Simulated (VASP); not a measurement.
All values below come from PBE GGA, VASP's PBE PAW potentials (set 64) (plane waves; VASP).

A VASP calculation is set up with these files.

**KPOINTS**
```
K-points
0
Gamma
 1 1 1
```

INCAR:
```
# general
SYSTEM =Ga31As33
PREC   =Normal
ENCUT  =400
LREAL  =Auto   # projection in real space or not
LASPH  =T   # aspherical one-centre terms
ISYM   =0
NELECT =260.0

# electronic loop
EDIFF  =1E-5   # SCF stop (eV)
NELM   =100
NELMIN =4
ALGO   =Fast
LMAXMIX=4

# smearing
ISMEAR =0   # Gaussian
SIGMA  =0.05   # width (eV)

# functional
GGA    =PE

# ions
IBRION =2   # conjugate gradients
NSW    =60
ISIF   =2
EDIFFG =-0.03   # ionic stop

# output
LWAVE  =T
LCHARG =F
```

**POSCAR**
```
Ga31As33
1.0
 11.5222104216   0.0000000000   0.0000000000
  0.0000000000  11.5222104216   0.0000000000
  0.0000000000   0.0000000000  11.5222104216
Ga As
31 33
Direct
  0.5000000000   0.0000000000   0.0000000000
  0.7500000000   0.2500000000   0.0000000000
  0.7500000000   0.0000000000   0.2500000000
  0.0000000000   0.0000000000   0.0000000000
  0.2500000000   0.2500000000   0.0000000000
  0.5000000000   0.5000000000   0.0000000000
  0.7500000000   0.7500000000   0.0000000000
  0.2500000000   0.0000000000   0.2500000000
  0.5000000000   0.2500000000   0.2500000000
  0.7500000000   0.5000000000   0.2500000000
  0.5000000000   0.0000000000   0.5000000000
  0.7500000000   0.2500000000   0.5000000000
  0.7500000000   0.0000000000   0.7500000000
  0.0000000000   0.5000000000   0.0000000000
  0.2500000000   0.7500000000   0.0000000000
  0.0000000000   0.2500000000   0.2500000000
  0.2500000000   0.5000000000   0.2500000000
  0.5000000000   0.7500000000   0.2500000000
  0.0000000000   0.0000000000   0.5000000000
  0.2500000000   0.2500000000   0.5000000000
  0.7500000000   0.7500000000   0.5000000000
  0.2500000000   0.0000000000   0.7500000000
  0.5000000000   0.2500000000   0.7500000000
  0.7500000000   0.5000000000   0.7500000000
  0.0000000000   0.7500000000   0.2500000000
  0.0000000000   0.5000000000   0.5000000000
  0.2500000000   0.7500000000   0.5000000000
  0.0000000000   0.2500000000   0.7500000000
  0.2500000000   0.5000000000   0.7500000000
  0.5000000000   0.7500000000   0.7500000000
  0.0000000000   0.7500000000   0.7500000000
  0.6250000000   0.1250000000   0.1250000000
  0.8750000000   0.3750000000   0.1250000000
  0.8750000000   0.1250000000   0.3750000000
  0.1250000000   0.1250000000   0.1250000000
  0.3750000000   0.3750000000   0.1250000000
  0.6250000000   0.6250000000   0.1250000000
  0.8750000000   0.8750000000   0.1250000000
  0.3750000000   0.1250000000   0.3750000000
  0.6254130000   0.3791350000   0.3785160000
  0.8750000000   0.6250000000   0.3750000000
  0.6250000000   0.1250000000   0.6250000000
  0.8750000000   0.3750000000   0.6250000000
  0.8750000000   0.1250000000   0.8750000000
  0.1250000000   0.6250000000   0.1250000000
  0.3750000000   0.8750000000   0.1250000000
  0.1250000000   0.3750000000   0.3750000000
  0.3759360000   0.6266890000   0.3753570000
  0.6250000000   0.8750000000   0.3750000000
  0.1250000000   0.1250000000   0.6250000000
  0.3760740000   0.3791450000   0.6264650000
  0.4995300000   0.4975620000   0.5034130000
  0.6228940000   0.6213760000   0.6265390000
  0.8750000000   0.8750000000   0.6250000000
  0.3750000000   0.1250000000   0.8750000000
  0.6250000000   0.3750000000   0.8750000000
  0.8750000000   0.6250000000   0.8750000000
  0.1250000000   0.8750000000   0.3750000000
  0.1250000000   0.6250000000   0.6250000000
  0.3750000000   0.8750000000   0.6250000000
  0.1250000000   0.3750000000   0.8750000000
  0.3750000000   0.6250000000   0.8750000000
  0.6250000000   0.8750000000   0.8750000000
  0.1250000000   0.8750000000   0.8750000000
```

POTCAR, in this order: Ga As (PBE.64 set). Program: vasp_gam.

What VASP printed:

File OSZICAR:
```
       N       E                     dE             d eps       ncg     rms          rms(c)
DAV:   1     0.157007903626E+04    0.15701E+04   -0.94204E+04   328   0.112E+03
DAV:   2    -0.591515240471E+02   -0.16292E+04   -0.15498E+04   412   0.201E+02
DAV:   3    -0.253772502338E+03   -0.19462E+03   -0.18918E+03   400   0.717E+01
DAV:   4    -0.260608901847E+03   -0.68364E+01   -0.67716E+01   376   0.138E+01
DAV:   5    -0.260767214563E+03   -0.15831E+00   -0.15734E+00   400   0.207E+00    0.213E+01
RMM:   6    -0.255010814421E+03    0.57564E+01   -0.82785E+00   328   0.390E+00    0.125E+01
RMM:   7    -0.254246137511E+03    0.76468E+00   -0.11807E+01   328   0.456E+00    0.290E+00
RMM:   8    -0.254122825099E+03    0.12331E+00   -0.17380E+00   328   0.232E+00    0.772E-01
RMM:   9    -0.254097595175E+03    0.25230E-01   -0.17163E-01   333   0.716E-01    0.256E-01
RMM:  10    -0.254101886489E+03   -0.42913E-02   -0.32905E-02   355   0.282E-01    0.210E-01
RMM:  11    -0.254104535033E+03   -0.26485E-02   -0.26205E-02   328   0.238E-01    0.184E-01
RMM:  12    -0.254102822889E+03    0.17121E-02   -0.30052E-03   328   0.104E-01    0.656E-02
RMM:  13    -0.254102757830E+03    0.65059E-04   -0.20895E-03   332   0.655E-02    0.193E-02
RMM:  14    -0.254102756608E+03    0.12225E-05   -0.18747E-04   333   0.275E-02    0.895E-03
RMM:  15    -0.254102753229E+03    0.33788E-05   -0.33772E-05   224   0.104E-02
   1 F= -.25410275E+03 E0= -.25410274E+03  d E =-.254103E+03
       N       E                     dE             d eps       ncg     rms          rms(c)
DAV:   1    -0.254329491489E+03   -0.22673E+00   -0.79589E+00   368   0.471E+00    0.922E-01
RMM:   2    -0.254376959761E+03   -0.47468E-01   -0.57638E-01   328   0.112E+00    0.322E-01
RMM:   3    -0.254385863757E+03   -0.89040E-02   -0.94192E-02   337   0.462E-01    0.283E-01
RMM:   4    -0.254386446848E+03   -0.58309E-03   -0.12680E-02   344   0.176E-01    0.182E-01
RMM:   5    -0.254386347115E+03    0.99734E-04   -0.27626E-03   330   0.872E-02    0.271E-02
RMM:   6    -0.254386380891E+03   -0.33777E-04   -0.54491E-04   348   0.371E-02    0.157E-02
RMM:   7    -0.254386384090E+03   -0.31985E-05   -0.15628E-04   309   0.189E-02    0.971E-03
RMM:   8    -0.254386385265E+03   -0.11748E-05   -0.29519E-05   228   0.869E-03
   2 F= -.25438639E+03 E0= -.25438639E+03  d E =-.283632E+00
       N       E                     dE             d eps       ncg     rms          rms(c)
DAV:   1    -0.254427737225E+03   -0.41353E-01   -0.86039E+00   328   0.485E+00    0.947E-01
RMM:   2    -0.254477264896E+03   -0.49528E-01   -0.60520E-01   328   0.115E+00    0.318E-01
RMM:   3    -0.254486950833E+03   -0.96859E-02   -0.99012E-02   336   0.476E-01    0.275E-01
RMM:   4    -0.254487531067E+03   -0.58023E-03   -0.13229E-02   342   0.184E-01    0.173E-01
RMM:   5    -0.254487466746E+03    0.64321E-04   -0.29100E-03   328   0.914E-02    0.270E-02
RMM:   6    -0.254487513756E+03   -0.47010E-04   -0.73419E-04   356   0.413E-02    0.161E-02
RMM:   7    -0.254487521016E+03   -0.72594E-05   -0.15572E-04   306   0.193E-02    0.964E-03
RMM:   8    -0.254487523221E+03   -0.22054E-05   -0.28388E-05   220   0.860E-03
   3 F= -.25448752E+03 E0= -.25448752E+03  d E =-.384770E+00
       N       E                     dE             d eps       ncg     rms          rms(c)
DAV:   1    -0.254487666826E+03   -0.14581E-03   -0.30534E-02   392   0.288E-01    0.538E-02
RMM:   2    -0.254487839897E+03   -0.17307E-03   -0.20979E-03   328   0.679E-02    0.188E-02
RMM:   3    -0.254487873526E+03   -0.33629E-04   -0.33615E-04   324   0.281E-02    0.119E-02
RMM:   4    -0.254487875625E+03   -0.20996E-05   -0.52344E-05   229   0.115E-02
   4 F= -.25448788E+03 E0= -.25448788E+03  d E =-.385122E+00
       N       E                     dE             d eps       ncg     rms          rms(c)
DAV:   1    -0.254513249010E+03   -0.25375E-01   -0.11140E+00   328   0.184E+00    0.339E-01
RMM:   2    -0.254519864043E+03   -0.66150E-02   -0.82132E-02   328   0.466E-01    0.119E-01
RMM:   3    -0.254521181854E+03   -0.13178E-02   -0.13127E-02   347   0.189E-01    0.846E-02
RMM:   4    -0.254521182575E+03   -0.72029E-06   -0.14686E-03   328   0.706E-02    0.354E-02
RMM:   5    -0.254521211725E+03   -0.29150E-04   -0.38955E-04   338   0.345E-02    0.129E-02
RMM:   6    -0.254521217937E+03   -0.62118E-05   -0.11519E-04   289   0.163E-02    0.781E-03
RMM:   7    -0.254521218697E+03   -0.75963E-06   -0.15968E-05   205   0.697E-03
   5 F= -.25452122E+03 E0= -.25452122E+03  d E =-.333431E-01
       N       E                     dE             d eps       ncg     rms          rms(c)
DAV:   1    -0.254524139683E+03   -0.29217E-02   -0.43796E-01   328   0.115E+00    0.212E-01
RMM:   2    -0.254526722954E+03   -0.25833E-02   -0.32061E-02   328   0.292E-01    0.735E-02
RMM:   3    -0.254527242826E+03   -0.51987E-03   -0.51516E-03   348   0.118E-01    0.509E-02
RMM:   4    -0.254527242024E+03    0.80156E-06   -0.57791E-04   328   0.444E-02    0.204E-02
RMM:   5    -0.254527254440E+03   -0.12416E-04   -0.15291E-04   331   0.214E-02    0.823E-03
RMM:   6    -0.254527256341E+03   -0.19009E-05   -0.41482E-05   233   0.100E-02
   6 F= -.25452726E+03 E0= -.25452726E+03  d E =-.393807E-01
       N       E                     dE             d eps       ncg     rms          rms(c)
DAV:   1    -0.254533936974E+03   -0.66825E-02   -0.26671E-01   336   0.959E-01    0.185E-01
RMM:   2    -0.254535316037E+03   -0.13791E-02   -0.18475E-02   328   0.244E-01    0.666E-02
RMM:   3    -0.254535600780E+03   -0.28474E-03   -0.31395E-03   348   0.100E-01    0.419E-02
RMM:   4    -0.254535592690E+03    0.80904E-05   -0.37322E-04   329   0.376E-02    0.166E-02
RMM:   5    -0.254535600879E+03   -0.81889E-05   -0.10008E-04   319   0.184E-02    0.749E-03
RMM:   6    -0.254535600922E+03   -0.43852E-07   -0.30297E-05   228   0.892E-03
   7 F= -.25453560E+03 E0= -.25453560E+03  d E =-.834458E-02
       N       E                     dE             d eps       ncg     rms          rms(c)
DAV:   1    -0.254536536549E+03   -0.93567E-03   -0.80074E-02   368   0.525E-01    0.102E-01
RMM:   2    -0.254536959094E+03   -0.42255E-03   -0.55847E-03   328   0.134E-01    0.364E-02
RMM:   3    -0.254537046730E+03   -0.87635E-04   -0.95326E-04   348   0.553E-02    0.230E-02
RMM:   4    -0.254537044639E+03    0.20901E-05   -0.11373E-04   323   0.208E-02    0.918E-03
RMM:   5    -0.254537047149E+03   -0.25091E-05   -0.29729E-05   224   0.102E-02
   8 F= -.25453705E+03 E0= -.25453705E+03  d E =-.979081E-02
       N       E                     dE             d eps       ncg     rms          rms(c)
DAV:   1    -0.254537054833E+03   -0.10194E-04   -0.19036E-03   392   0.817E-02    0.166E-02
RMM:   2    -0.254537067541E+03   -0.12707E-04   -0.15426E-04   327   0.224E-02    0.625E-03
RMM:   3    -0.254537069929E+03   -0.23883E-05   -0.24379E-05   196   0.931E-03    0.387E-03
RMM:   4    -0.254537070068E+03   -0.13871E-06   -0.37650E-06   161   0.365E-03
   9 F= -.25453707E+03 E0= -.25453707E+03  d E =-.981373E-02
       N       E                     dE             d eps       ncg     rms          rms(c)
DAV:   1    -0.254538136744E+03   -0.10668E-02   -0.65338E-02   336   0.474E-01    0.930E-02
RMM:   2    -0.254538485593E+03   -0.34885E-03   -0.46094E-03   328   0.121E-01    0.304E-02
RMM:   3    -0.254538551958E+03   -0.66364E-04   -0.75126E-04   344   0.493E-02    0.189E-02
RMM:   4    -0.254538551632E+03    0.32578E-06   -0.97511E-05   318   0.189E-02
  10 F= -.25453855E+03 E0= -.25453855E+03  d E =-.148156E-02
```

OUTCAR:
```
------------------------ aborting loop because EDIFF is reached ----------------------------------------
  FORCE on cell =-STRESS in cart. coord.  units (eV):
  Direction    XX          YY          ZZ          XY          YZ          ZX
  --------------------------------------------------------------------------------------
  Total       35.5559789     35.5408842     35.5480329     -0.0073217     -0.0658601      0.0096889
  in kB       37.2405268     37.2247169     37.2322044     -0.0076686     -0.0689803      0.0101479
  external PRESSURE =      37.2324827 kB  Pullay stress =       0.0000000 kB
  volume of cell :     1529.70
      direct lattice vectors                 reciprocal lattice vectors
    11.522210422  0.000000000  0.000000000     0.086788903  0.000000000  0.000000000
     0.000000000 11.522210422  0.000000000     0.000000000  0.086788903  0.000000000
     0.000000000  0.000000000 11.522210422     0.000000000  0.000000000  0.086788903
  FREE ENERGIE OF THE ION-ELECTRON SYSTEM (eV)
  ---------------------------------------------------
  free  energy   TOTEN  =      -254.5385516318 eV

  energy  without entropy=     -254.5385516318  energy(sigma->0) =     -254.53855163

 reached required accuracy - stopping structural energy minimisation
```
(Selected blocks of OUTCAR.)

### CONTCAR
```
Ga31As33
   1.00000000000000
    11.5222104216000005    0.0000000000000000    0.0000000000000000
     0.0000000000000000   11.5222104216000005    0.0000000000000000
     0.0000000000000000    0.0000000000000000   11.5222104216000005
  Ga              As
    31    33
Direct
     0.5000076878852001    0.0001810216316878    0.0001941498665120
     0.7502387884670159    0.2495765478479936    0.0005436270949610
     0.7502247910972851    0.0002060816762231    0.2498636171059760
     0.9999874885957823    0.0000063577722267    0.9999885444457713
     0.2499428450257775    0.2498310051835010    0.0000267948051098
     0.4999626798230997    0.4999305217613795    0.0002282059850168
     0.7502092098915366    0.7502499710603305    0.9997862098092305
     0.2499057826658444    0.0000867805011129    0.2499197717930280
     0.4982042065336545    0.2489172942150768    0.2489598232326463
     0.7517447527802507    0.5024470687120494    0.2484541604925204
     0.4999770757823886    0.0000717761945443    0.4999629036416253
     0.7516780815152470    0.2484328337849094    0.5022847013172104
     0.7502490204854534    0.9997770634279722    0.7502238851170372
     0.9999396419698980    0.4999828286920465    0.0002727934435186
     0.2496482474875952    0.7503486348213697    0.0004864842364091
     0.9999215015705875    0.2498661786547245    0.2498805102386304
     0.2486221713606664    0.4980331613601552    0.2485808468916001
     0.5022953640151786    0.7518503399082118    0.2483425772890830
     0.9998552862875481    0.9999812426040605    0.5001122820532486
     0.2485417043363665    0.2486109407712388    0.4980909795936165
     0.7512491613639350    0.7512388022490788    0.4981377865458546
     0.2497362636922369    0.0002787622386478    0.7502487797557428
     0.5021343683864768    0.2483401804915076    0.7518312061956213
     0.7517749825545319    0.4976096149249495    0.7518895133930867
     0.0002281900811660    0.7503216331792669    0.2498611534415083
     0.0000659359119677    0.4999740029910826    0.4999515721855609
     0.2483774242491762    0.7517793921946376    0.5021481840095847
     0.0003798669898876    0.2496406699872858    0.7502728420407656
     0.2478183448357960    0.5025417289609034    0.7522224686853302
     0.4977187615684076    0.7516839931859411    0.7518455232605096
     0.9996613800606360    0.7503886489835954    0.7501944287032479
     0.6251660509680499    0.1256401371671337    0.1258678715002584
     0.8744253712377362    0.3747717606123764    0.1257345281237164
     0.8744778303144893    0.1255941279156723    0.3747793274531990
     0.1249772057828011    0.1250019707313784    0.1249955107306938
     0.3750787424086774    0.3749797737509865    0.1247719377262321
     0.6250448439980978    0.6250883945002826    0.1245626012586970
     0.8750184500116575    0.8750397784924556    0.1249878665038660
     0.3750834295894545    0.1248009682858930    0.3750715428897138
     0.6316203289545738    0.3692079948557492    0.3692480523229575
     0.8755215108517775    0.6251816963955068    0.3750892039840646
     0.6250054121204571    0.1245368465335548    0.6250532610954475
     0.8756442367879596    0.3749335295597132    0.6251185754806194
     0.8750408030000679    0.1249541893357230    0.8750697141388497
     0.1255022011013087    0.6252036321423841    0.1256892398176973
     0.3747714792640780    0.8746125369676224    0.1256398577658334
     0.1246761285986880    0.3750251753242527    0.3750113387169442
     0.3686363667527967    0.6317539148211866    0.3685800910888493
     0.6250903800418057    0.8754307896652479    0.3750911057303837
     0.1255613658093175    0.1255026588843081    0.6252386097638177
     0.3682151542343383    0.3685736028172419    0.6322827807773638
     0.4996492527567737    0.4999906768554172    0.5005657342313117
     0.6311979894842805    0.6310538408910463    0.6319283529924828
     0.8742873358968363    0.8743917424388872    0.6252386778715161
     0.3747172051213723    0.1255161406589885    0.8745894875021333
     0.6251212379193376    0.3748651280335173    0.8757310202916196
     0.8745375851553014    0.6252590553612003    0.8745635308494291
     0.1255320842739448    0.8746347872927257    0.3747844565516959
     0.1244474901053319    0.6251687855740053    0.6250000324529376
     0.3749819340096278    0.8755271974870670    0.6250686295026198
     0.1254490621065169    0.3747006728406386    0.8747437398278387
     0.3748625317597221    0.6251501866500724    0.8757635929244032
     0.6252516399665092    0.8745699278611839    0.8745761235270120
     0.1249533523457289    0.8750602993288678    0.8750472779362356
```

File OUTCAR:
```
 val. band max:        2.7299105230   @ k =   0.0000   0.0000   0.0000

 cond. band min:       3.2181120439   @ k =   0.0000   0.0000   0.0000


 Fermi energy:         2.9833298451

 k-point     1 :       0.0000    0.0000    0.0000
  band No.  band energies     occupation
      1     -10.1839      2.00000
      2      -9.6444      2.00000
      3      -9.1567      2.00000
      4      -9.1566      2.00000
      5      -9.1555      2.00000
      6      -9.1059      2.00000
      7      -9.1056      2.00000
      8      -8.8050      2.00000
      9      -8.5919      2.00000
     10      -8.5906      2.00000
     11      -8.5895      2.00000
     12      -8.5099      2.00000
     13      -8.5094      2.00000
     14      -8.5084      2.00000
     15      -8.5054      2.00000
     16      -8.5050      2.00000
     17      -8.5039      2.00000
     18      -8.4812      2.00000
     19      -8.4807      2.00000
     20      -8.4157      2.00000
     21      -8.4152      2.00000
     22      -8.4148      2.00000
     23      -8.4022      2.00000
     24      -7.8012      2.00000
     25      -7.8000      2.00000
     26      -7.7989      2.00000
     27      -7.7186      2.00000
     28      -7.7180      2.00000
     29      -7.7178      2.00000
     30      -7.7150      2.00000
     31      -7.7142      2.00000
     32      -7.7132      2.00000
     33      -6.7298      2.00000
     34      -4.2015      2.00000
     35      -4.2009      2.00000
     36      -4.0819      2.00000
     37      -4.0270      2.00000
     38      -4.0266      2.00000
     39      -4.0264      2.00000
     40      -3.9769      2.00000
     41      -3.9765      2.00000
     42      -3.9762      2.00000
     43      -3.9746      2.00000
     44      -3.9741      2.00000
     45      -3.9544      2.00000
     46      -3.4251      2.00000
     47      -3.1149      2.00000
     48      -3.1137      2.00000
     49      -3.1125      2.00000
     50      -3.1117      2.00000
     51      -3.1116      2.00000
...
```

The cell is charged, with a uniform compensating background, so the printed pressure holds a spurious part from the charge and is no measure of strain in GaAs. The total energy has no correction for the charge. The supercell is sampled at Γ alone, which is coarse: total energies, pressure and levels can be off, energies of defects by several tenths of an eV.

The cell is a supercell with a defect, built from GaAs (zinc blende): As_Ga, charge -2. As_Ga is a double donor, so the two extra electrons most likely fill a host conduction state and not a level of the defect. The printed band edges then don't give the band gap of GaAs. The run is not spin-polarised, so no state with unpaired spins was tried.
